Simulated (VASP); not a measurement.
OSZICAR of a VASP run on TiN (rock salt):

**OSZICAR**
```
       N       E                     dE             d eps       ncg     rms          rms(c)
DAV:   1     0.115859300163E+03    0.11586E+03   -0.83833E+03  2884   0.157E+03
DAV:   2    -0.360797045098E+02   -0.15194E+03   -0.14561E+03  2976   0.408E+02
DAV:   3    -0.481757970466E+02   -0.12096E+02   -0.11673E+02  3568   0.113E+02
DAV:   4    -0.488300628006E+02   -0.65427E+00   -0.64154E+00  4016   0.250E+01
DAV:   5    -0.488518403180E+02   -0.21778E-01   -0.21774E-01  3704   0.404E+00    0.195E+01
DAV:   6    -0.274841137211E+02    0.21368E+02   -0.61117E+01  3924   0.126E+02    0.608E+00
DAV:   7    -0.266354685687E+02    0.84865E+00   -0.17907E+01  3196   0.640E+01    0.583E+00
DAV:   8    -0.265453425199E+02    0.90126E-01   -0.11266E+00  3480   0.164E+01    0.291E+00
DAV:   9    -0.265990937152E+02   -0.53751E-01   -0.52078E-01  3596   0.839E+00    0.212E+00
DAV:  10    -0.266647434785E+02   -0.65650E-01   -0.69771E-01  3240   0.992E+00    0.163E+00
DAV:  11    -0.266275145028E+02    0.37229E-01   -0.64379E-01  3792   0.697E+00    0.552E-01
DAV:  12    -0.266282054655E+02   -0.69096E-03   -0.28572E-02  3224   0.193E+00    0.589E-01
DAV:  13    -0.266356989905E+02   -0.74935E-02   -0.65829E-03  3832   0.925E-01    0.654E-01
DAV:  14    -0.266130780016E+02    0.22621E-01   -0.36991E-02  3204   0.269E+00    0.786E-01
DAV:  15    -0.266121356321E+02    0.94237E-03   -0.50917E-03  3784   0.675E-01    0.588E-01
DAV:  16    -0.266124541050E+02   -0.31847E-03   -0.27963E-04  3652   0.160E-01    0.623E-01
DAV:  17    -0.266111786153E+02    0.12755E-02   -0.18213E-03  2988   0.579E-01    0.304E-01
DAV:  18    -0.266079900118E+02    0.31886E-02   -0.60845E-03  3236   0.806E-01    0.126E-01
DAV:  19    -0.266101769365E+02   -0.21869E-02   -0.23396E-03  3284   0.531E-01    0.311E-01
DAV:  20    -0.266124179847E+02   -0.22410E-02   -0.28864E-03  3968   0.558E-01    0.665E-01
DAV:  21    -0.266106065804E+02    0.18114E-02   -0.10944E-03  3640   0.370E-01    0.476E-01
DAV:  22    -0.266098885576E+02    0.71802E-03   -0.35476E-04  3804   0.223E-01    0.354E-01
DAV:  23    -0.266089457392E+02    0.94282E-03   -0.10246E-03  4172   0.333E-01    0.108E-01
DAV:  24    -0.266088344842E+02    0.11125E-03   -0.20697E-04  3948   0.129E-01    0.423E-02
DAV:  25    -0.266088234031E+02    0.11081E-04   -0.17878E-05  4280   0.383E-02    0.264E-02
DAV:  26    -0.266088228983E+02    0.50480E-06   -0.11931E-05  3704   0.271E-02    0.195E-02
DAV:  27    -0.266088101846E+02    0.12714E-04   -0.12526E-05  2892   0.529E-02    0.539E-03
DAV:  28    -0.266088120634E+02   -0.18788E-05   -0.28640E-06  4444   0.156E-02    0.187E-03
DAV:  29    -0.266088138402E+02   -0.17768E-05   -0.23919E-06  3004   0.186E-02    0.668E-03
DAV:  30    -0.266088120092E+02    0.18310E-05   -0.42040E-07  2764   0.863E-03    0.290E-03
DAV:  31    -0.266088115322E+02    0.47699E-06   -0.20090E-07  2168   0.471E-03    0.378E-04
DAV:  32    -0.266088117144E+02   -0.18221E-06   -0.25413E-08  1452   0.247E-03    0.296E-04
DAV:  33    -0.266088117425E+02   -0.28163E-07   -0.40902E-09  1444   0.914E-04
   1 F= -.26608812E+02 E0= -.26608917E+02  d E =0.315919E-03
```

Question: Which electronic solver shows in the log?

Answer: It is blocked Davidson (ALGO = Normal, or the opening steps of other solvers). The INCAR had ALGO = Normal.

Question: Can the final energy be trusted as converged?

Answer: The calculation finished and met its thresholds. It stopped with EDIFF = 1E-7, NELM = 100 (MS2 meta-GGA, plane waves, VASP's PBE PAW potentials (set 64)).

The compound is TiN in the rock salt structure. This cell is one point of a volume scan, at 1.03 of the reference volume. The electron count is odd and the run is not spin-polarised, which forces a metal.
